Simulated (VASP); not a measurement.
# BeC2 (I4/mmm) in VASP: notebook, part 2 of 2

VASP 6.6.1. Earlier steps stand in the parts before.

**5. Relaxation of cell and atoms, PBEsol, target pressure 41 GPa, at which the enthalpy is minimised**

Contents of INCAR:

```
PREC = Accurate
ENCUT = 600
EDIFF = 1E-6
ISMEAR = 0
SIGMA = 0.01
LREAL = F
LASPH = T
NELM = 80
ALGO = Fast
ISIF = 3
LWAVE = F
LCHARG = F
GGA = PS
IBRION = 2
NSW = 80
EDIFFG = -0.001
PSTRESS = 410.0
```

Contents of KPOINTS:

```
regular mesh
0
Gamma
  10 10 10
```

Contents of POSCAR:

```
BeC2
1.0
   -1.8053396321      1.8053396321      2.3338137494
    1.8053396321     -1.8053396321      2.3338137494
    1.8053396321      1.8053396321     -2.3338137494
Be C
1 2
Direct
    0.0000000000      0.0000000000      0.0000000000
    0.6339862749      0.6339862749      0.0000000000
    0.3660137251      0.3660137251      0.0000000000
```

On the command line:

```
> cat potpaw_PBE.64/Be/POTCAR potpaw_PBE.64/C/POTCAR > POTCAR
> mpirun -np 1 vasp_std > vasp.out
```

Wall time 3.1 min (1 thread of Intel Xeon 6975P-C (Granite Rapids), shared host); peak memory 0.19 GiB.

It converged, with:

- Free energy: -19.5960 eV
- Relaxed volume: 6.50 Å³/atom
- Relaxed cell: a = 3.111 Å, b = 3.111 Å, c = 3.111 Å, α = 124.86°, β = 124.86°, γ = 81.77°
- Space group after relaxing (to 0.05 Å): I4/mmm (No. 139)
- Energy change on relaxing (the enthalpy is what falls): +334.2 meV/atom
- Ionic steps: 23
- Pressure after relaxing: 41.0 GPa
- Band gap on the k mesh: none (metal or under the smearing width)

Step by step:
| step | energy change (eV) | largest force (eV/Å) | pressure (GPa) | volume (Å³) |
| --- | --- | --- | --- | --- |
| 1 | 0.0000 | 0.1199 | 0.19 | 30.43 |
| 2 | 2.7258 | 12.7209 | 120.95 | 20.41 |
| 3 | 0.5573 | 5.1880 | 40.30 | 25.19 |
| 4 | 1.0005 | 4.6647 | 43.75 | 22.13 |
| 5 | 0.7822 | 2.8338 | 41.57 | 22.86 |
| 6 | 0.7487 | 2.1982 | 41.13 | 21.87 |
| 7 | 0.8775 | 0.9761 | 41.89 | 20.37 |
| 8 | 1.6710 | 0.1177 | 59.14 | 17.38 |
| 9 | 1.2232 | 0.4074 | 49.71 | 18.72 |
| 10 | 1.1343 | 0.4971 | 47.47 | 19.06 |
| 11 | 1.1623 | 0.3968 | 48.14 | 18.95 |
| 12 | 1.0555 | 0.2697 | 44.19 | 19.31 |
| 13 | 0.9876 | 0.0325 | 41.18 | 19.56 |
| 14 | 0.9908 | 0.0176 | 41.32 | 19.55 |
| 15 | 0.9928 | 0.1993 | 40.50 | 19.54 |
| 16 | 0.9925 | 0.1699 | 40.62 | 19.54 |
| 17 | 0.9947 | 0.1004 | 40.70 | 19.53 |
| 18 | 0.9986 | 0.0072 | 40.83 | 19.51 |
| 19 | 0.9996 | 0.0057 | 40.86 | 19.51 |
| 20 | 1.0025 | 0.0030 | 40.98 | 19.50 |
| 21 | 1.0026 | 0.0027 | 40.99 | 19.50 |
| 22 | 1.0028 | 0.0035 | 41.03 | 19.50 |
| 23 | 1.0027 | 0.0007 | 41.00 | 19.50 |

Final structure:
```
Be C
1.0
    -1.43975    1.43975    2.35161
     1.43975   -1.43975    2.35161
     1.43975    1.43975   -2.35161
Be C
1 2
Direct
  0.00000 0.00000 0.00000
  0.63430 0.63430 0.00000
  0.36570 0.36570 0.00000
```

Levels at points of the mesh, in eV from the Fermi level:
```tsv
k point	band 2	band 3	band 4	band 5	band 6	band 7	band 8	band 9
(0.00, 0.00, 0.00)	-6.41	-1.76	-1.41	-1.41	1.78	1.78	7.06	10.47
(0.50, 0.00, 0.00)	-10.88	-6.30	-2.53	-1.81	3.19	4.13	7.39	9.29
(0.50, 0.50, 0.00)	-9.79	-6.82	-4.93	-4.64	-2.34	8.71	9.96	11.05
(0.50, 0.50, 0.50)	-12.37	-5.54	-5.54	-0.89	6.16	6.18	8.86	8.86
```

Caveat: the cell is relaxed towards a set pressure, so the enthalpy falls and the energy may rise; the standard files for N, O and F lose accuracy on very short bonds; the volume moved by over 15 % at a fixed basis, so the end points are rough; the PAW data sets were made with another functional, which shifts forces and pressure a little.

**6. Single point, PBEsol**

This run uses another cell than the first one, of 8.33 Å³/atom, 0.822 times its volume.

Contents of INCAR:

```
PREC     = Accurate       # precision mode
ENCUT    = 520            # plane-wave cutoff, eV
EDIFF    = 1E-6           # SCF threshold, eV
ISMEAR   = 0              # smearing method
SIGMA    = 0.1            # smearing width, eV
LREAL    = False          # projectors in reciprocal space
LASPH    = True           # aspherical terms in the spheres
NELM     = 80             # most SCF steps
ALGO     = Normal         # electronic algorithm
ISIF     = 2              # what is computed and relaxed
LWAVE    = False          # write WAVECAR
LCHARG   = False          # write CHGCAR
GGA      = PS             # functional
NBANDS   = 12             # bands
```

Contents of KPOINTS:

```
regular mesh
0
Gamma
  8 8 8
```

Contents of POSCAR:

```
BeC2
1.0
   -1.5568744824      1.5568744824      2.5773090488
    1.5568744824     -1.5568744824      2.5773090488
    1.5568744824      1.5568744824     -2.5773090488
Be C
1 2
Direct
    0.0000000000      0.0000000000      0.0000000000
    0.5978927200      0.5978927200      0.0000000000
    0.4021072800      0.4021072800      0.0000000000
```

Potentials or basis: VASP PAW PBE potentials, release 64 (Be, C).

On the command line:

```
> cat potpaw_PBE.64/Be/POTCAR potpaw_PBE.64/C/POTCAR > POTCAR
> mpirun -np 1 vasp_std > vasp.out
```

OUTCAR:

```text
PREC = Accurate
   ENCUT = 520
   EDIFF = 1E-6
   ISMEAR = 0
   LREAL = False
   LASPH = True
   NELM = 80
   ISIF = 2
   GGA = PS

 ion  position               nearest neighbor table
   1  0.000  0.000  0.000-   2 2.07   3 2.07
   2  0.598  0.598  0.000-   3 1.01   1 2.07
   3  0.402  0.402  0.000-   2 1.01   1 2.07

 -----------------------------------------------------------------------------
|                                                                             |
[... 574 lines left out ...]
  --------------------------------------------------------------------------------------
  -------------------------------------------------------------------------------------
  Total        0.9409317      0.9409317     36.7877971      0.0000000      0.0000000      0.0000000
  in kB       60.3302284     60.3302284   2358.7432713      0.0000000      0.0000000      0.0000000
  external PRESSURE =     826.4679094 kB  Pullay stress =       0.0000000 kB

 VOLUME and BASIS-vectors are now :
 -----------------------------------------------------------------------------
  energy-cutoff  :      520.00
  volume of cell :       24.99
      direct lattice vectors                 reciprocal lattice vectors
    -1.556874482  1.556874482  2.577309049     0.000000000  0.321156269  0.194000793
     1.556874482 -1.556874482  2.577309049     0.321156269  0.000000000  0.194000793
     1.556874482  1.556874482 -2.577309049     0.321156269  0.321156269  0.000000000

 POSITION                                       TOTAL-FORCE (eV/Angst)
 -----------------------------------------------------------------------------------
      0.00000      0.00000      0.00000        -0.000000     -0.000000      0.000000
      0.00000      0.00000      3.08191         0.000000      0.000000     43.727900
      0.00000      0.00000      2.07271         0.000000      0.000000    -43.727900
 -----------------------------------------------------------------------------------
    total drift:                               -0.000000     -0.000000      0.000000

  FREE ENERGIE OF THE ION-ELECTRON SYSTEM (eV)
  ---------------------------------------------------
  free  energy   TOTEN  =       -15.5732082770 eV

  energy  without entropy=      -15.5732082770  energy(sigma->0) =      -15.57320828
```

Wall time 10 s (1 thread of Intel Xeon 6975P-C (Granite Rapids), shared host); peak memory 0.15 GiB.

Results:

- Free energy: -15.5732 eV
- Pressure: 82.6 GPa
- Largest force: 43.728 eV/Å
- Band gap on the k mesh: 1.11 eV, indirect (least direct gap 1.50 eV)

Forces on the atoms (eV/Å):
```
Be    0.000   0.000   0.000
C     0.000   0.000  43.728
C     0.000   0.000 -43.728
```

Caveat: the pressure on the cell as given is tens of GPa; the standard files for N, O and F lose accuracy on very short bonds; the PAW data sets were made with another functional, which shifts forces and pressure a little. As with any semilocal functional, this PBEsol gap is likely too small.

**7. The runs side by side**

| task | cell | k mesh | cutoff (eV) | smearing | target pressure | gap on the mesh (eV) | pressure (GPa) | largest force (eV/Å) |
| --- | --- | --- | --- | --- | --- | --- | --- | --- |
| single point | I4/mmm, 10.14 Å³/atom | 10 × 10 × 10 | 520 | gaussian 0.02 eV | - | 2.14 | 0.3 | 0.13 |
| relaxation of cell and atoms | relaxed | 10 × 10 × 10 | 600 | gaussian 0.02 eV | - | 2.09 | 0.0 | - |
| single point | I4/mmm, 6.85 Å³/atom | 10 × 10 × 10 | 520 | gaussian 0.01 eV | - | none | 38.5 | 0.93 |
| relaxation of cell and atoms | relaxed to 41 GPa | 10 × 10 × 10 | 600 | gaussian 0.01 eV | 41 GPa | none | 41.0 | - |
| single point | I4/mmm, 8.33 Å³/atom | 8 × 8 × 8 | 520 | gaussian 0.1 eV | - | 1.11 | 82.6 | 43.73 |

Alike in all rows: level PBEsol; potentials or basis VASP PAW PBE potentials, release 64 (Be, C); no spin polarisation.

On the cell as given the gap runs from zero (PBEsol) to 2.14 eV (PBEsol); the meshes differ, which moves gaps too.

Caveats: the standard files for N, O and F lose accuracy on very short bonds; the PAW data sets were made with another functional, which shifts forces and pressure a little; the pressure on the cell as given is tens of GPa (some runs); the cell is relaxed towards a set pressure, so the enthalpy falls and the energy may rise (some runs); the volume moved by over 15 % at a fixed basis, so the end points are rough (some runs).

Absolute energies hang on the potentials; compare differences alone.
